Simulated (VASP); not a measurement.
# How much does the functional matter? Screened Coulomb integrals of an active space by constrained RPA, assorted molecules

VASP 6.6.1; each system has one starting cell and one k mesh. ENCUT: 350 to 490 eV. Target states: HOMO and LUMO; Empty bands asked for: 120; Cutoff of the response function (eV): 90.

LDA runs on LDA potentials, the others on PBE ones.

Screened Coulomb integral, mean over all pairs of target states (eV):

| System | LDA | PBE | HSE06 | PBE0 |
|---|---|---|---|---|
| P₄ (p12p3p1p23) | 5.10 | 5.12 | 5.28 | 5.56 |
| CuHS ([SH][Cu]) | 6.06 | 6.01 | 6.19 | 6.49 |
| GeH₂S ([SH][GeH]) | 6.31 | 6.32 | 6.62 | 6.88 |
| BH₃Se (B[SeH]) | 7.06 | 7.06 | 7.28 | 7.47 |
| AlHBrF ([F][AlH][Br]) | 6.42 | 6.42 | 6.58 | 6.72 |

HSE06 above PBE for every system; PBE0 above PBE for every system.

Bare Coulomb integral, mean over all pairs (eV):

| System | LDA | PBE | HSE06 | PBE0 |
|---|---|---|---|---|
| P₄ (p12p3p1p23) | 7.64 | 7.64 | 7.54 | 7.52 |
| CuHS ([SH][Cu]) | 9.07 | 9.09 | 8.40 | 8.38 |
| GeH₂S ([SH][GeH]) | 8.97 | 8.97 | 8.93 | 8.92 |
| BH₃Se (B[SeH]) | 9.67 | 9.66 | 9.55 | 9.55 |
| AlHBrF ([F][AlH][Br]) | 8.25 | 8.23 | 8.16 | 8.13 |

HSE06 below PBE for every system; PBE0 below PBE for every system.

Limits: the molecule sits in a small periodic box, whose images bear on all the integrals, and no larger one was tried.

## Input for CuHS ([SH][Cu]) under PBE0

INCAR.step1:
```
SYSTEM = CuHS
ENCUT    = 420            ! plane-wave cutoff, eV
PREC     = Accurate       ! precision mode
ISMEAR   = -1             ! smearing method
SIGMA    = 0.02           ! smearing width, eV
LASPH    = .TRUE.         ! aspherical terms in the spheres
EDIFF    = 1E-7           ! SCF threshold, eV
GGA      = PE             ! functional
LHFCALC  = .TRUE.         ! exact exchange
AEXX     = 0.25           ! exact-exchange fraction
ALGO     = Normal         ! electronic algorithm
NELM     = 150            ! most SCF steps
LWAVE    = .TRUE.         ! write WAVECAR
LCHARG   = .FALSE.        ! write CHGCAR
```

INCAR.step2, as INCAR.step1 but for:
```
- ALGO = Normal
- NELM = 150
+ ALGO = Exact
+ NELM = 1
+ NBANDS = 129
+ LOPTICS = .TRUE.
```

INCAR.step3:
```
SYSTEM = CuHS
ENCUT    = 420            ! plane-wave cutoff, eV
PREC     = Accurate       ! precision mode
ISMEAR   = -1             ! smearing method
SIGMA    = 0.02           ! smearing width, eV
LASPH    = .TRUE.         ! aspherical terms in the spheres
GGA      = PE             ! functional
LHFCALC  = .TRUE.         ! exact exchange
AEXX     = 0.25           ! exact-exchange fraction
ALGO     = CRPA           ! electronic algorithm
NBANDS   = 132            ! bands
ENCUTGW  = 90             ! cutoff of the response function
PRECFOCK = Fast         
LOCALIZED_BASIS= BLOCH        
LWAVE    = .FALSE.        ! write WAVECAR
LCHARG   = .FALSE.        ! write CHGCAR
NCRPA_BANDS= 9 10         
NTARGET_STATES= 9 10          
```

KPOINTS:
```
k-points
0
Gamma
  1 1 1
```

POSCAR:
```
CuHS
1.0
    7.1200000000      0.0000000000      0.0000000000
    0.0000000000      6.2800000000      0.0000000000
    0.0000000000      0.0000000000      6.2400000000
S Cu H
1 1 1
Direct
    0.3929143200      0.6020939400      0.4457051300
    0.6487289400      0.5234315200      0.5995352600
    0.3512710600      0.3979060600      0.4004647400
```

Commands (each step's output is kept before the next begins):
```
cat potpaw_PBE.64/S_GW/POTCAR potpaw_PBE.64/Cu_GW/POTCAR potpaw_PBE.64/H_GW/POTCAR > POTCAR
cp INCAR.step1 INCAR
mpirun -np 4 vasp_std > vasp.out
cp INCAR.step2 INCAR
mpirun -np 4 vasp_std > vasp.out
cp INCAR.step3 INCAR
mpirun -np 4 vasp_std > vasp.out
```

Timing: 20 timed runs behind this (inputs of 3 to 5 atoms) took 94 s to 13 min of wall time each (median 4.2 min), on 4 MPI ranks of Intel Xeon Platinum 8488C (Sapphire Rapids) or Intel Xeon Platinum 8559C (Emerald Rapids). The hosts were shared with other jobs, which can slow a run.
